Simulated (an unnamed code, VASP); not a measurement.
# SnS2: VASP beside the unnamed code, part 2 of 2

Wanted: the spread between two codes on one cell, functional and k mesh. Of the first pair: The structure shown is the end of the unnamed-code relaxation below.

VASP 6.6.1 and the unnamed code.

So far. Step 3 (VASP: single point, PBE with D3(BJ), relaxed cell, pair …): The run ends at a pressure of -0.02 GPa, with forces up to 0.0052 eV/Å.

## Step 5: unnamed code: relaxation, PBE with D3(BJ)

Level of this step: the unnamed code beside VASP: Kohn-Sham DFT, plane waves, PBE with D3(BJ) (unnamed code).

The two programs are compared at the cell with which this relaxation starts, whose forces are those of its first step.

The structure compared here is the start of the unnamed-code relaxation; VASP solves that cell, so the two are compared at the walk's first step.

File input.yaml:

```yaml
crystal:
  lattice:
    - [3.65, 0.0, 0.0]
    - [-1.825, 3.16099, 0.0]
    - [0.0, 0.0, 18.94]
  atoms:
    - { symbol: Sn, position: [0.0, 0.0, 0.5] }
    - { symbol: S, position: [0.333333, 0.666667, 0.577614] }
    - { symbol: S, position: [0.666667, 0.333333, 0.422386] }
  periodic: [true, true, false]
kpoints:
  mp_grid: { grid: [9, 9, 1] }
hamiltonian:
  xc: pbe
  dispersion: d3bj
  pseudopotentials: { kind: paw, paw: { folder: soft_1 } }
scf:
  occupations: { method: gaussian, width: 0.02 }
output:
  forces: true
  stress: true
  eigenvalues: true
relax:
  adjacent_minimum: "off"
  f_tol: 0.004
  max_steps: 80
  cell: { stress_2d_tol: 0.01 }
```

Command:

```sh
$ dft run input.yaml --threads 8 --pin off --max-ram 20480MiB --backend cpu --events-out ev --progress --plain --runs-dir out
```

Numbers of over 12 decimals in the logs are rounded to 6 here.

Output:

```text
[...]
--- Band table (eV; the first three rows and the last of 12) ---
[...]
--- Relaxed structure (5 steps of the walk, 4 accepted, 1 SCFs on fresh bases) ---
[...]
cell:  # Å, volume = 345.1425 Å³
    - [3.664390, 0, 0.0]
    - [-1.832195, 3.173455, 0.0]
    - [0.0, 0.0, 29.68003664]
  atoms:
    - { symbol: Sn, position: [0, 0, 0.319070] }
    - { symbol: S, position: [0.333333, 0.666667, 0.369075] }
    - { symbol: S, position: [0.666667, 0.333333, 0.269065] }
[key lines of the parts left out:]
SCF converged after 8 iterations
Free energy (F): -7830.244139 eV
Fermi energy:    -5.951377 eV
P = ½ c Tr σ = 0.0015 N/m
```

The job ended after 4.5 s (8 threads of Arm Neoverse V2, shared host; peak memory 0.72 GiB).

## Step 6: VASP: single point, PBE with D3(BJ), start cell, pair 2

The same cell, functional, mesh and smearing now go to VASP, with its own data sets.

File INCAR:

```
SYSTEM = SnS2
PREC = Accurate
ENCUT = 400
EDIFF = 1E-06
NELM = 120
ISMEAR = 0
SIGMA = 0.02
LREAL = .FALSE.
ALGO = Normal
GGA = PE
IVDW = 12
NBANDS = 19
LORBIT = 11
LWAVE = .FALSE.
LCHARG = .FALSE.
ISIF = 2
LDIPOL = .TRUE.
IDIPOL = 3
DIPOL = 0.5 0.5 0.319
LVHAR = .TRUE.
LASPH = .TRUE.
GGA_COMPAT = .FALSE.
EFERMI = MIDGAP
NELMDL = -8
KPAR = 2
```

File POSCAR:

```
SnS2
1.0
    3.6499980000      0.0000000000      0.0000000000
   -1.8249990000      3.1609910000      0.0000000000
    0.0000000000      0.0000000000     29.6800370000
Sn S
1 2
Direct
    0.0000000000      0.0000000000      0.3190696831
    0.3333333333      0.6666666667      0.3685982265
    0.6666666667      0.3333333333      0.2695411397
```

File KPOINTS:

```
Automatic mesh
0
Gamma
9 9 1
0 0 0
```

Potentials, in the order of the species: Sn_d and S (PBE family, release 64).

Command:

```sh
$ mpirun -np 2 vasp_std
```

Output:

```text
[... set-up lines as in an earlier step ...]
 entering main loop
       N       E                     dE             d eps       ncg     rms          rms(c)
DAV:   1     0.172318066834E+03    0.17232E+03   -0.97530E+03   552   0.861E+02
DAV:   2     0.627222146248E+01   -0.16605E+03   -0.16228E+03   637   0.218E+02
DAV:   3    -0.131186179406E+02   -0.19391E+02   -0.19334E+02   570   0.877E+01
DAV:   4    -0.137075805589E+02   -0.58896E+00   -0.58836E+00   665   0.184E+01
[...]
DAV:  23    -0.131940160139E+02   -0.15895E-05   -0.23741E-08   473   0.674E-04    0.758E-04
DAV:  24    -0.131940171038E+02   -0.10899E-05   -0.18675E-08   467   0.739E-04    0.972E-05
DAV:  25    -0.131940174318E+02   -0.32795E-06   -0.22486E-09   448   0.380E-04
   1 F= -.13897965E+02 E0= -.13897965E+02  d E =0.000000E+00
```

Parts of OUTCAR (step 6):

```text
 Edisp (eV)   -0.70395

  Total       0.47889     0.47889     0.58015    -0.00000     0.00000     0.00000
  in kB       2.24061     2.24061     2.71438    -0.00000     0.00000     0.00000
  external pressure =        2.40 kB  Pullay stress =        0.00 kB

 POSITION                                       TOTAL-FORCE (eV/Angst)
 -----------------------------------------------------------------------------------
      0.00000      0.00000      9.47000        -0.000000     -0.000000      0.000000
     -0.00000      2.10733     10.94001        -0.000000     -0.000000      0.206579
      1.82500      1.05366      7.99999         0.000000      0.000000     -0.206579
 -----------------------------------------------------------------------------------
    total drift:                                0.000000      0.000000     -0.000031

  FREE ENERGIE OF THE ION-ELECTRON SYSTEM (eV)
  ---------------------------------------------------
  free  energy   TOTEN  =       -13.8979651744 eV

  energy  without entropy=      -13.8979651744  energy(sigma->0) =      -13.89796517

[... 1 part as in an earlier step ...]

[... 2 further parts left out ...]
[key lines of the parts left out:]
E-fermi :  -3.6777
```

The run ends at a pressure of 0.24 GPa, with forces up to 0.21 eV/Å.

## Step 7: Comparison

What differs besides the data sets and the points named for the pairs above, as far as they apply: the unnamed code takes its cutoff from its data sets, VASP runs at 400 eV. Total energies have different zeros and are not compared.

Forces (eV/Å; atoms numbered as in POSCAR):

| atom | unnamed code x, y, z | VASP x, y, z |
| --- | --- | --- |
| Sn1 | 0.000, 0.000, 0.000 | 0.000, 0.000, 0.000 |
| S2 | 0.000, 0.000, 0.212 | 0.000, 0.000, 0.207 |
| S3 | 0.000, 0.000, -0.212 | 0.000, 0.000, -0.207 |

The forces differ by 2.5 meV/Å r.m.s., which is 2.6 % of the r.m.s. force of 0.097 eV/Å (both taken over all components). Where the cell holds vacuum, a pressure given here is an average over it and none of the material.

## Step 8: unnamed code: relaxation, PBE with D3(BJ)

This run makes the geometry at which the two programs are then compared.

The structure compared here is the end of the unnamed-code relaxation.

This is the run of step 5 again, met here at its other cell.

## Step 9: VASP: single point, PBE with D3(BJ), relaxed cell, pair 3

The same cell, functional, mesh and smearing now go to VASP, with its own data sets.

INCAR is that of step 6.

File POSCAR:

```
SnS2
1.0
    3.6643901664      0.0000000000      0.0000000000
   -1.8321950832      3.1734549735      0.0000000000
    0.0000000000      0.0000000000     29.6800366400
Sn S
1 2
Direct
    0.0000000000      0.0000000000      0.3190696870
    0.3333333333      0.6666666667      0.3690748219
    0.6666666667      0.3333333333      0.2690645521
```

KPOINTS is that of step 6.

Command:

```sh
$ mpirun -np 2 vasp_std
```

Output:

```text
[... set-up lines as in an earlier step ...]
 entering main loop
       N       E                     dE             d eps       ncg     rms          rms(c)
DAV:   1     0.171050281862E+03    0.17105E+03   -0.95529E+03   552   0.854E+02
[... 23 cycles as in an earlier step ...]
   1 F= -.13902596E+02 E0= -.13902596E+02  d E =0.000000E+00
```

OUTCAR, selected parts (step 9):

```text
 Edisp (eV)   -0.69590

[... 6 parts as in an earlier step ...]

[... 1 further part left out ...]
[key lines of the parts left out:]
E-fermi :  -3.7159
```

The run ends at a pressure of -0.02 GPa, with forces up to 0.0052 eV/Å.

## Step 10: Side by side

The two programs side by side:

```
              quantity  unnamed  VASP  difference
gap on the k mesh (eV)   1.634  1.634       0.000
```

The largest component of a force difference here is 5 meV/Å. A gap on the mesh is an upper bound, since the band edges may lie between its points. Where the cell holds vacuum, a pressure given here is an average over it and none of the material.

## Step 11: What came out

```json
{"difference in gap on the k mesh (single point, PBE with D3(BJ), relaxed cell, pair 1)": "3.9e-4 eV", "r.m.s. force difference (single point, PBE with D3(BJ), start cell, pair 2)": "2.5 meV/Å", "difference in gap on the k mesh (single point, PBE with D3(BJ), relaxed cell, pair 3)": "3.9e-4 eV"}
```

In words: The r.m.s. force difference is 2.5 meV/Å (single point, PBE with D3(BJ), start cell, pair 2), within the 12 meV/Å picked in this series as the mark of a large difference. Pairs 1 and 3 hold one cell, so they aren't independent. How closely two codes agree says nothing of how well the functional describes the real material.

[Lines on the potential files, build, host, timing and source positions are cut from VASP's logs without a mark.]

[Logs are printed without paths, hosts, clocks, repeated set-up lines and the standing remarks that a program may print on its own settings, such as how far it seeks lower states.]

[Hosts, paths, dates, database ids (printed as entryN), source tags and the programs' standing remarks are cut or masked in the printed files.]

[VASP runs that did not converge can be left out without a line of their own.]
